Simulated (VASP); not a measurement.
# A slab model of KNbO3 (001), KO below and NbO2 above, 3 units, part 3 of 5

Wanted: how KNbO3 (001), KO below and NbO2 above, 3 units relaxes, and what it costs to take an electron out.

VASP 6.6.1; PBE; plane waves and PAW (K_pv, O, Nb_pv).

So far. Step 3 (Going on with the relaxation): The run ended after 30 ionic steps, 0.003 eV below its first step, once the forces on the free atoms met EDIFFG = -0.03.

### Step 4. Potential and states of the slab

A static run writes the electrostatic potential without exchange and correlation (LVHAR), which is flat in the vacuum and gives the level to count from. The dipole correction cancels the field that unlike faces would set up across the vacuum.

Contents of INCAR:

```
SYSTEM = KNbO3
PREC = Normal
ENCUT = 400
EDIFF = 1E-06
NELM = 120
ISMEAR = -1
SIGMA = 0.03
LREAL = Auto
ALGO = Fast
GGA = PE
NBANDS = 88
LASPH = .TRUE.
LORBIT = 11
LWAVE = .FALSE.
LCHARG = .TRUE.
IDIPOL = 3
LDIPOL = .TRUE.
DIPOL = 0.5 0.5 0.507
LVHAR = .TRUE.
LVACPOTAV = .TRUE.
LELF = .TRUE.
NEDOS = 1500
```

Contents of POSCAR:

```
KNbO3
1.0
    4.0200000000      0.0000000000      0.0000000000
    0.0000000000      4.0200000000      0.0000000000
    0.0000000000      0.0000000000     28.0500000000
K O Nb
3 9 3
Direct
    0.0000000000      0.0000000000      0.3077933779
    0.0000000000      0.0000000000      0.4591704643
    0.0000000000      0.0000000000      0.6120594734
    0.5000000000      0.5000000000      0.3137621758
    0.0000000000      0.5000000000      0.3869910783
    0.5000000000      0.0000000000      0.3869910783
    0.5000000000      0.5000000000      0.4656613163
    0.0000000000      0.5000000000      0.5395336743
    0.5000000000      0.0000000000      0.5395336743
    0.5000000000      0.5000000000      0.6169336496
    0.0000000000      0.5000000000      0.6924523959
    0.5000000000      0.0000000000      0.6924523959
    0.5000000000      0.5000000000      0.3796886016
    0.5000000000      0.5000000000      0.5318768215
    0.5000000000      0.5000000000      0.6825864537
```

Contents of KPOINTS:

```
Automatic mesh
0
Gamma
8 8 1
0 0 0
```

Potentials, in the order of the species: K_pv, O and Nb_pv (PBE family, release 64).

Command:

```bash
mpirun -np 4 vasp_std
```

Output:

```text
[banner, memory and clock lines left out]
running    4 mpi-ranks, on    1 nodes
 distrk:  each k-point on    4 cores,    1 groups
 distr:  one band on    1 cores,    4 groups

 POSCAR found type information on POSCAR K O Nb
 POSCAR found :  3 types and      15 ions
 LDA part: xc-table for (Slater+PW92), standard interpolation
 POSCAR, INCAR and KPOINTS ok, starting setup
 FFT: planning ... GRIDC
 FFT: planning ... GRID_SOFT
 FFT: planning ... GRID
 WAVECAR not read
 entering main loop
       N       E                     dE             d eps       ncg     rms          rms(c)
DAV:   1     0.107058414723E+04    0.10706E+04   -0.42648E+04  2736   0.904E+02
DAV:   2     0.263873570639E+02   -0.10442E+04   -0.97041E+03  2896   0.352E+02
DAV:   3    -0.135820350238E+03   -0.16221E+03   -0.15916E+03  4064   0.131E+02
DAV:   4    -0.142610475787E+03   -0.67901E+01   -0.67530E+01  4176   0.322E+01
DAV:   5    -0.142711965913E+03   -0.10149E+00   -0.10129E+00  4120   0.392E+00    0.686E+01
RMM:   6    -0.116139120977E+03    0.26573E+02   -0.81112E+01  4081   0.254E+01    0.218E+01
RMM:   7    -0.114819471638E+03    0.13196E+01   -0.69649E+00  3787   0.108E+01    0.197E+01
RMM:   8    -0.113886513901E+03    0.93296E+00   -0.27701E+00  4114   0.570E+00    0.394E+00
RMM:   9    -0.113691119078E+03    0.19539E+00   -0.33611E-01  4192   0.215E+00    0.108E+00
RMM:  10    -0.113675237449E+03    0.15882E-01   -0.53930E-02  4175   0.869E-01    0.867E-01
RMM:  11    -0.113661545766E+03    0.13692E-01   -0.17838E-02  4217   0.426E-01    0.755E-01
RMM:  12    -0.113651441019E+03    0.10105E-01   -0.55535E-03  4127   0.217E-01    0.202E-01
RMM:  13    -0.113649153582E+03    0.22874E-02   -0.19673E-03  4206   0.129E-01    0.103E-01
RMM:  14    -0.113646917365E+03    0.22362E-02   -0.20851E-03  3954   0.107E-01    0.795E-02
RMM:  15    -0.113646787782E+03    0.12958E-03   -0.16207E-03  4002   0.846E-02    0.932E-02
RMM:  16    -0.113647684424E+03   -0.89664E-03   -0.27712E-04  4029   0.459E-02    0.242E-02
RMM:  17    -0.113648010283E+03   -0.32586E-03   -0.19901E-04  3779   0.302E-02    0.252E-02
RMM:  18    -0.113648598048E+03   -0.58777E-03   -0.65276E-05  3595   0.189E-02    0.139E-02
RMM:  19    -0.113648987430E+03   -0.38938E-03   -0.39865E-05  3302   0.125E-02    0.789E-03
RMM:  20    -0.113649201664E+03   -0.21423E-03   -0.24557E-05  3298   0.109E-02    0.506E-03
RMM:  21    -0.113649340689E+03   -0.13903E-03   -0.20065E-05  3274   0.110E-02    0.505E-03
RMM:  22    -0.113649365610E+03   -0.24921E-04   -0.37552E-06  3057   0.577E-03    0.236E-03
RMM:  23    -0.113649426443E+03   -0.60833E-04   -0.24751E-06  2956   0.518E-03    0.158E-03
RMM:  24    -0.113649450398E+03   -0.23955E-04   -0.11635E-06  2843   0.323E-03    0.189E-03
RMM:  25    -0.113649463027E+03   -0.12629E-04   -0.54214E-07  2654   0.338E-03    0.107E-03
RMM:  26    -0.113649469498E+03   -0.64711E-05   -0.37010E-07  2597   0.256E-03    0.682E-04
RMM:  27    -0.113649470584E+03   -0.10855E-05   -0.13035E-07  2448   0.206E-03    0.554E-04
RMM:  28    -0.113649472066E+03   -0.14818E-05   -0.67551E-08  2376   0.140E-03    0.457E-04
RMM:  29    -0.113649472753E+03   -0.68737E-06   -0.37774E-08  2339   0.119E-03
|                                                                             |
|           W    W    AA    RRRRR   N    N  II  N    N   GGGG   !!!           |
|           W    W   A  A   R    R  NN   N  II  NN   N  G    G  !!!           |
|           W    W  A    A  R    R  N N  N  II  N N  N  G       !!!           |
|           W WW W  AAAAAA  RRRRR   N  N N  II  N  N N  G  GGG   !            |
|           WW  WW  A    A  R   R   N   NN  II  N   NN  G    G                |
|           W    W  A    A  R    R  N    N  II  N    N   GGGG   !!!           |
|                                                                             |
|     Did not find any points to average over, which means that no vacuum     |
|     field-free region was found. Please increase the size of  your cell     |
|     in the dimension of the dipole correction to obtain accurate            |
|     workfunction values.                                                    |
|                                                                             |

   1 F= -.11364947E+03 E0= -.11364947E+03  d E =-.274307E-06
```

The job ended after 58 s (4 MPI ranks of Intel Xeon 6975P-C (Granite Rapids), shared host; peak memory 0.77 GiB).

OUTCAR, selected parts (step 4):

```text
The static configuration has the point symmetry C_4v.

 Found     15 irreducible k-points:

   k-points           NKPTS =     15   k-points in BZ     NKDIM =     15   number of bands    NBANDS=     88

   NELECT =     108.0000    total number of electrons

 dipolmoment           0.000000      0.000000      0.260084 electrons x Angstroem

 E-fermi :  -1.5666

 k-point     1 :       0.0000    0.0000    0.0000
  band No.  band energies     occupation
    ...
     50      -3.3747      2.00000
     51      -3.3747      2.00000
     52      -3.3689      2.00000
     53      -2.7702      2.00000
     54      -2.7702      2.00000
     55      -1.2256      0.00002
     56      -1.0738      0.00000
     57      -0.6213      0.00000
     58       0.1196      0.00000
     59       0.1196      0.00000
    ...

 k-point     2 :       0.1250    0.0000    0.0000
  band No.  band energies     occupation
    ...
     50      -3.6393      2.00000
     51      -3.5879      2.00000
     52      -3.2920      2.00000
     53      -3.0868      2.00000
     54      -2.9325      2.00000
     55      -0.7820      0.00000
     56      -0.6281      0.00000
     57      -0.1670      0.00000
     58       0.0853      0.00000
     59       0.1341      0.00000
    ...

  Total       -7.7274171     -7.7274171     -5.2797338      0.0000000      0.0000000      0.0000000
  in kB      -27.3124064    -27.3124064    -18.6611171      0.0000000      0.0000000      0.0000000
  external PRESSURE =     -24.4286433 kB  Pullay stress =       0.0000000 kB

 POSITION                                       TOTAL-FORCE (eV/Angst)
 -----------------------------------------------------------------------------------
      0.00000      0.00000      8.63360         0.000000      0.000000     -0.005728
      0.00000      0.00000     12.87973         0.000000     -0.000000      0.000913
      0.00000      0.00000     17.16827         0.000000      0.000000      0.017271
      2.01000      2.01000      8.80103         0.000000      0.000000     -0.021681
      0.00000      2.01000     10.85510         0.000000     -0.000000      0.004617
      2.01000      0.00000     10.85510         0.000000     -0.000000      0.004617
      2.01000      2.01000     13.06180         0.000000      0.000000     -0.011931
      0.00000      2.01000     15.13392        -0.000000      0.000000      0.000387
      2.01000      0.00000     15.13392         0.000000      0.000000      0.000387
      2.01000      2.01000     17.30499         0.000000      0.000000      0.012926
      0.00000      2.01000     19.42329         0.000000      0.000000      0.009506
      2.01000      0.00000     19.42329         0.000000      0.000000      0.009506
      2.01000      2.01000     10.65027        -0.000000      0.000000     -0.011586
      2.01000      2.01000     14.91914         0.000000      0.000000     -0.003718
      2.01000      2.01000     19.14655         0.000000      0.000000     -0.005488
 -----------------------------------------------------------------------------------
    total drift:                                0.000000     -0.000000      0.015835

  FREE ENERGIE OF THE ION-ELECTRON SYSTEM (eV)
  ---------------------------------------------------
  free  energy   TOTEN  =      -113.6494727529 eV

  energy  without entropy=     -113.6494724786  energy(sigma->0) =     -113.64947262

 vacuum level on the upper side and lower side of the slab         3.732         0.823

 total charge
# of ion       s       p       d       tot
------------------------------------------
    1        0.066   6.091   0.088   6.245
    2        0.081   6.149   0.111   6.341
    3        0.081   6.151   0.112   6.344
    4        1.601   3.427   0.000   5.028
    5        1.591   3.487   0.000   5.078
    6        1.591   3.487   0.000   5.078
    7        1.598   3.459   0.000   5.057
    8        1.591   3.483   0.000   5.074
    9        1.591   3.483   0.000   5.074
   10        1.598   3.463   0.000   5.061
   11        1.591   3.450   0.000   5.041
   12        1.591   3.450   0.000   5.041
   13        0.425   6.576   2.812   9.814
   14        0.419   6.571   2.785   9.775
   15        0.414   6.526   2.822   9.762
--------------------------------------------------
tot         15.828  69.254   8.729  93.811

[... 6 parts as in an earlier step ...]

[... 6 further parts left out ...]
```

Numbers from this step:

```yaml
electronic_cycles: 29
fermi_energy: -1.567 eV
dipole_moment: 0, 0, 0.2601 e·Å
vacuum_levels: 3.745, 0.8331 eV
ionisation_potentials_of_the_upper_and_lower_face: 5.655, 2.743 eV
electron_affinities_of_the_upper_and_lower_face: 4.971, 2.059 eV
gap_on_the_k_mesh: 0.6841 eV
least_direct_gap_on_the_k_mesh: 1.545 eV
```

The density of states has structure finer than the step of the table below, so its rows give means over 1 eV, whole bins alone (the curve runs from -12.0 to 8.61 eV). Peaks (eV: height): total -11.9: 34.4, -11.7: 31.7, -3.9: 16.7, -2.0: 21.2; K s 7.3: 0.521, 7.8: 0.523, 8.0: 0.554, 8.4: 0.438; K p -11.9: 33.5, -11.7: 30.9; K d 6.3: 1.12, 7.3: 2.88, 8.1: 4.76, 8.4: 5.19; O p -3.9: 8.28, -2.0: 13.9, -1.5: 10.8, -1.3: 9.26.

Means over bins of 0.096 eV. The density of states by energy, zero at the valence-band top; means over each step; 7 of 8 lines; values in states/eV/cell:

| energy (eV) | total | K s | K p | K d | O p | Nb s | Nb p |
| --- | --- | --- | --- | --- | --- | --- | --- |
| -11 | 0.0623 | 0 | 0.0609 | 0 | 1.1e-4 | 4.8e-6 | 9.6e-6 |
| -10 | 0 | 0 | 0 | 0 | 0 | 0 | 0 |
| -9 | 0 | 0 | 0 | 0 | 0 | 0 | 0 |
| -8 | 0 | 0 | 0 | 0 | 0 | 0 | 0 |
| -7 | 0 | 0 | 0 | 0 | 0 | 0 | 0 |
| -6 | 1.71 | 8.5e-4 | 0.00317 | 0.00105 | 0.861 | 0.0851 | 0.0169 |
| -5 | 7.61 | 0.0526 | 0.0724 | 0.0177 | 3.72 | 0.320 | 0.148 |
| -4 | 12.9 | 0.0908 | 0.270 | 0.0736 | 6.34 | 0.275 | 0.365 |
| -3 | 11.3 | 0.0302 | 0.153 | 0.0794 | 6.31 | 0.185 | 0.600 |
| -2 | 13.7 | 0.0359 | 0.176 | 0.101 | 9.00 | 0.0573 | 0.314 |
| -1 | 6.15 | 0.00293 | 0.0191 | 0.0275 | 4.37 | 0.00164 | 0.0285 |
| 0 | 0.442 | 5.7e-5 | 5.5e-4 | 8.5e-4 | 0.330 | 0 | 0.00115 |
| 1 | 0.461 | 1.5e-4 | 2.5e-4 | 0.00312 | 0.0355 | 9.4e-5 | 7.3e-5 |
| 2 | 3.94 | 0.0203 | 0.0199 | 0.0310 | 0.537 | 0.00537 | 0.0267 |
| 3 | 10.7 | 0.0523 | 0.0856 | 0.0755 | 1.88 | 0.0137 | 0.0679 |
| 4 | 6.70 | 0.0621 | 0.0815 | 0.0754 | 0.987 | 0.0351 | 0.107 |
| 5 | 4.20 | 0.0795 | 0.0725 | 0.116 | 0.285 | 0.0396 | 0.0903 |
| 6 | 6.71 | 0.190 | 0.168 | 0.562 | 0.544 | 0.0944 | 0.149 |
| 7 | 8.40 | 0.357 | 0.303 | 1.44 | 0.838 | 0.0857 | 0.201 |
| 8 | 9.68 | 0.405 | 0.552 | 3.59 | 0.991 | 0.0460 | 0.169 |

The planar average of the electrostatic potential oscillates, so the rows of the table below give means over windows of 1 Å about each position, cut where the curve ends. Its maxima inside the range that stand out by 2 % of the span (Å: eV): 8.0: 2.44, 9.4: 1.22, 12.3: 3.09, 13.7: 1.65, 16.6: 3.15, 17.9: 1.78, 27.7: 5.31. Its minima: 7.5: 2.10, 8.8: -0.769, 10.8: -9.69, 13.1: -0.140, 15.1: -9.42, 17.3: -0.0237, 19.3: -8.63.

Zero at the Fermi level. The planar average of the electrostatic potential by height; means over each step:

| height (Å) | planar average of the electrostatic potential (eV) |
| --- | --- |
| 0 | 3.18 |
| 1 | 2.40 |
| 2 | 2.40 |
| 3 | 2.40 |
| 4 | 2.40 |
| 5 | 2.40 |
| 6 | 2.39 |
| 7 | 2.28 |
| 8 | 1.99 |
| 9 | 0.00572 |
| 10 | -1.82 |
| 11 | -6.89 |
| 12 | 2.06 |
| 13 | 0.694 |
| 14 | 0.179 |
| 15 | -7.25 |
| 16 | 0.660 |
| 17 | 1.37 |
| 18 | 0.805 |
| 19 | -5.09 |
| 20 | -0.737 |
| 21 | 5.01 |
| 22 | 5.30 |
| 23 | 5.31 |
| 24 | 5.31 |
| 25 | 5.31 |
| 26 | 5.31 |
| 27 | 5.31 |

Density of states in the PAW spheres, an atom over height of the layer and energy from the Fermi level.

Values in states/eV, 22 rows by 12 columns, each cell a mean:
```
0.00 0.00 0.07 0.00 0.00 0.00 0.06 0.00 0.00 0.00 0.00 0.00
0.00 0.00 0.00 0.00 0.00 0.00 0.00 0.00 0.00 0.00 0.00 0.00
0.00 0.00 0.00 0.00 0.00 0.00 0.00 0.00 0.00 0.00 0.00 0.24
0.00 0.00 0.00 0.00 0.00 0.00 0.00 0.01 0.01 0.00 0.01 0.40
0.00 0.00 0.00 0.13 0.00 0.01 0.00 0.24 0.02 0.05 0.04 0.70
0.01 0.09 0.01 0.43 0.02 0.49 0.02 0.83 0.04 1.07 0.11 1.44
0.05 0.80 0.04 1.07 0.06 0.93 0.12 1.25 0.11 0.63 0.24 1.14
0.12 1.43 0.17 1.68 0.18 1.11 0.26 1.49 0.13 0.44 0.37 0.77
0.05 0.38 0.22 0.86 0.09 0.53 0.33 0.67 0.08 0.54 0.57 0.68
0.08 1.89 0.73 0.45 0.08 1.38 0.67 0.45 0.06 0.59 0.63 0.48
0.10 1.28 0.79 0.52 0.09 0.72 0.70 0.54 0.11 0.91 1.02 0.64
0.09 0.89 0.99 0.61 0.15 0.87 1.12 0.77 0.20 1.45 1.30 0.63
0.13 1.01 1.45 0.84 0.16 0.81 0.99 0.60 0.17 1.26 1.24 0.56
0.12 0.57 0.98 0.55 0.14 0.54 0.99 0.64 0.12 0.70 0.79 0.33
0.06 0.26 1.10 0.70 0.11 0.58 0.86 0.42 0.05 0.40 0.88 0.44
0.02 0.14 0.45 0.19 0.04 0.78 1.06 0.29 0.03 0.81 1.22 0.43
0.00 0.03 0.97 0.57 0.01 0.09 0.91 0.49 0.01 0.03 0.07 0.03
0.00 0.01 0.55 0.31 0.00 0.01 0.37 0.20 0.00 0.00 0.00 0.00
0.00 0.00 0.01 0.00 0.00 0.00 0.00 0.00 0.00 0.00 0.00 0.00
0.00 0.00 0.00 0.00 0.00 0.00 0.00 0.00 0.00 0.00 0.00 0.00
0.00 0.00 0.00 0.00 0.00 0.00 0.00 0.00 0.00 0.00 0.00 0.00
0.00 0.00 0.00 0.00 0.00 0.00 0.00 0.00 0.00 0.00 0.00 0.00
```
Columns: height of the layer (Å) from 8.6 to 19.4 (not evenly spaced); rows upwards: energy from the Fermi level (eV) from -7.9 to 0.5.

Electrostatic potential energy in the ca plane at fractional y = 0.500, with atoms of O and Nb within 0.2 Å of it. With pseudopotentials it is smooth inside the atoms' cores, unlike the true potential.

Ten even steps from '0' (-52 eV) to '9' (4 eV), each cell a mean:
```
99999970059999999950179999999830289999999999
99999986689999999986789999999976799999999999
99999877789999999877789999998777889999999999
98678765568997688655678986787655678999999999
93026654567871047544568840166544578999999999
81006644457860026544567830056544568999999999
96357655567984367655568973477555678999999999
99998766678999998766678999998766789999999999
99999887789999999887789999999877899999999999
99999983279999999972389999999952599999999999
99999960039999999930069999999810189999999999
```
Columns run along c (16.0 Å, from fractional 0.29 to 0.86 of the cell; values clipped at the 3rd and 97th percentile), rows up along a (4.0 Å). Atoms in or near the plane, at fractional coordinates: O at (0.31, 0.50), O at (0.39, 0.00), O at (0.47, 0.50), O at (0.54, 0.00), O at (0.62, 0.50), O at (0.69, 0.00), Nb at (0.38, 0.50), Nb at (0.53, 0.50), Nb at (0.68, 0.50).

ELF in the ca plane at fractional y = 0.500, with atoms of O and Nb within 0.2 Å of it. It is the smooth field of the valence electrons, not physical close to the nuclei.

Ten even steps from '0' (0.00) to '9' (0.84), each cell a mean:
```
00000000001010004897895100015987994000026987
00000000003233211578872012112688861012113688
00000000024567641234320257631244311267521344
00000000145799973333321599963334312799843334
00000000065898785310342897884201423997964102
00000000046997685300342895784200434985864001
00000000155899984322431799973323423899953323
00000000024688862234310378841344211488732343
00000000103344421356651024311356641134312466
00000000003121002799994000004899983000015899
00000000002000005985896100016975895100027975
```
Columns run along c (16.0 Å, from fractional 0.14 to 0.71 of the cell), rows up along a (4.0 Å). Atoms in or near the plane, at fractional coordinates: O at (0.31, 0.50), O at (0.39, 0.00), O at (0.47, 0.50), O at (0.54, 0.00), O at (0.62, 0.50), O at (0.69, 0.00), Nb at (0.38, 0.50), Nb at (0.53, 0.50), Nb at (0.68, 0.50).

Valence density in the ca plane at fractional y = 0.500, with atoms of O and Nb within 0.2 Å of it. It is the smooth field of the valence electrons, not physical close to the nuclei.

Values in e/Å³, 6 rows by 16 columns, each cell a mean:
```
0.0 0.0 0.0 0.1 1.8 1.9 0.1 0.1 0.8 2.9 0.2 0.0 0.3 3.0 0.6 0.0
0.0 0.0 0.3 0.4 0.9 0.5 0.2 0.5 0.6 0.8 0.2 0.5 0.4 1.0 0.2 0.0
0.0 0.1 2.9 2.6 3.0 1.8 1.4 3.9 2.1 2.8 0.6 4.4 1.6 3.4 0.4 0.0
0.0 0.1 2.0 1.8 2.4 1.4 1.0 2.7 1.7 2.2 0.5 3.1 1.3 2.8 0.3 0.0
0.0 0.0 0.2 0.2 0.7 0.6 0.1 0.2 0.4 0.8 0.1 0.2 0.2 0.9 0.2 0.0
0.0 0.0 0.0 0.1 2.6 2.7 0.1 0.0 1.0 4.1 0.2 0.0 0.3 4.3 0.8 0.0
```
Columns run along c (16.0 Å, from fractional 0.21 to 0.78 of the cell), rows up along a (4.0 Å). Atoms in or near the plane, at fractional coordinates: O at (0.31, 0.50), O at (0.39, 0.00), O at (0.47, 0.50), O at (0.54, 0.00), O at (0.62, 0.50), O at (0.69, 0.00), Nb at (0.38, 0.50), Nb at (0.53, 0.50), Nb at (0.68, 0.50).

The map of layer states is cut here 0.5 eV above the Fermi level, so it leaves out the states above that.

The vacuum level lies 5.65 eV above the highest filled level at the upper face; the two faces differ by 2.91 eV, the step that the slab's dipole of 0.260 e·Å makes.

VASP counts the dipole in electrons times Å, so a positive number points the physical dipole along −c.

The program found no field-free point at its default tolerance, and its printed vacuum level lies off the flat part of the planar average, by -0.01 eV at the upper face; the levels here are read from the flat part.

(Continued in part 4 of 5.)

[Lines on the potential files, build, host, timing and source positions are cut from VASP's logs without a mark.]

[Logs are printed without paths, hosts, clocks, repeated set-up lines and the standing remarks that a program may print on its own settings, such as how far it seeks lower states.]

[Hosts, paths, dates, database ids (printed as entryN), source tags and the programs' standing remarks are cut or masked in the printed files.]

[Runs that stopped without an error message from VASP are left out.]

[In band tables of VASP the shares of atoms and orbitals are scaled to a sum of 1 inside the atoms' spheres.]
